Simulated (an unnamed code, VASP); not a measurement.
Given: the input of a run of the unnamed code on Hf2Pd2Se2Br2O3.

input.yaml

```yaml
crystal:
  lattice:
    - [3.6757707186, 0.0, 0.0]
    - [-1.8378804269, 3.1833076268, 0.0]
    - [0.0, 0.0, 16.7787949289]
  atoms:
    - { symbol: Hf, position: [0.66667, 0.33333, 0.93385] }
    - { symbol: Hf, position: [0.33333, 0.66667, 0.06615] }
    - { symbol: Pd, position: [0.0, 0.0, 0.30298] }
    - { symbol: Pd, position: [0.0, 0.0, 0.69702] }
    - { symbol: Se, position: [0.33333, 0.66667, 0.22649] }
    - { symbol: Se, position: [0.66667, 0.33333, 0.77351] }
    - { symbol: Br, position: [0.66667, 0.33333, 0.39862] }
    - { symbol: Br, position: [0.33333, 0.66667, 0.60138] }
    - { symbol: O, position: [0.33333, 0.66667, 0.92689] }
    - { symbol: O, position: [0.66667, 0.33333, 0.07311] }
    - { symbol: O, position: [0.0, 0.0, 0.0] }
hamiltonian:
  xc: pbe
  pseudopotentials: { kind: paw }
kpoints:
  mp_grid: { grid: [8, 8, 2] }
scf:
  occupations: { method: fermi_dirac, width: 0.05 }
output:
  forces: true
  stress: true
  eigenvalues: true
```

Potentials or basis: unnamed-code PAW.

The run is started by

```bash
$ dft run input.yaml --threads 8 --pin off --max-ram 20480MiB --backend cpu --events-out ev --progress --plain --runs-dir out
```

Set up the same calculation for VASP 6.6.1. Potentials there: VASP PAW PBE potentials, release 64 (Hf_pv, Pd, Se, Br, O).

As run (the cutoff follows the program's own potentials):

The input INCAR:

```
  PREC = Accurate
  ENCUT = 520
  EDIFF = 1E-7
  ISMEAR = -1
  SIGMA = 0.05
  LREAL = False
  LASPH = True
  NELM = 80
  ALGO = Normal
  ISIF = 2
  LWAVE = False
  LCHARG = False
  GGA = PE
  NBANDS = 53
  KPAR = 4
```

The input KPOINTS:

```
regular mesh
0
Gamma
  8 8 2
```

POSCAR

```
Hf2Pd2Se2Br2O3
1.0
    3.6757707186      0.0000000000      0.0000000000
   -1.8378804269      3.1833076268      0.0000000000
    0.0000000000      0.0000000000     16.7787949289
Hf Pd Se Br O
2 2 2 2 3
Direct
    0.6666700000      0.3333300000      0.9338500000
    0.3333300000      0.6666700000      0.0661500000
    0.0000000000      0.0000000000      0.3029800000
    0.0000000000      0.0000000000      0.6970200000
    0.3333300000      0.6666700000      0.2264900000
    0.6666700000      0.3333300000      0.7735100000
    0.6666700000      0.3333300000      0.3986200000
    0.3333300000      0.6666700000      0.6013800000
    0.3333300000      0.6666700000      0.9268900000
    0.6666700000      0.3333300000      0.0731100000
    0.0000000000      0.0000000000      0.0000000000
```

Potentials or basis: VASP PAW PBE potentials, release 64 (Hf_pv, Pd, Se, Br, O).

Run with:

```console
$ cat potpaw_PBE.64/Hf_pv/POTCAR potpaw_PBE.64/Pd/POTCAR potpaw_PBE.64/Se/POTCAR potpaw_PBE.64/Br/POTCAR potpaw_PBE.64/O/POTCAR > POTCAR
$ mpirun -np 4 vasp_std > vasp.out
```

Both were run:

|  | VASP | unnamed code | unnamed code less VASP |
| --- | --- | --- | --- |
| gap on the k mesh at the Fermi level (eV) | none | none | - |
| pressure (GPa) | 4.1 | 5.0 | +0.86 |
| largest component of the traceless stress (GPa) | 0.24 | 0.46 | +0.216 |
| rms of the force components (eV/Å) | 0.111 | 0.119 | +0.0086 |

Atom by atom the forces differ by 0.043 eV/Å (rms over components). A gap of «none» marks a metal or a gap that the smearing closes. The two sets of potentials don't hold the same shells in valence.

Caveats: this functional lacks dispersion, which binds the layers, so the pressure and a relaxed spacing across them are unreliable. The runs have no spin-orbit coupling, so splittings on Hf are missing.

Run times:

|  | unnamed code | VASP |
| --- | --- | --- |
| wall time | 2.7 s | not given |
| run on | 8 threads | 4 cores (one MPI rank each) |
| processor | Arm Neoverse V2 | Intel Xeon 6975P-C (Granite Rapids) |
| launch command | `dft run input.yaml --threads 8 --pin off --max-ram 20480MiB --backend cpu --events-out ev --progress --plain --runs-dir out` | `mpirun -np 4 vasp_std > vasp.out` |

Each time is that of a single run on a shared host, so it is rough. A time includes anything else that the run computed. The unnamed code was a development build. These times show the scale of the cost.
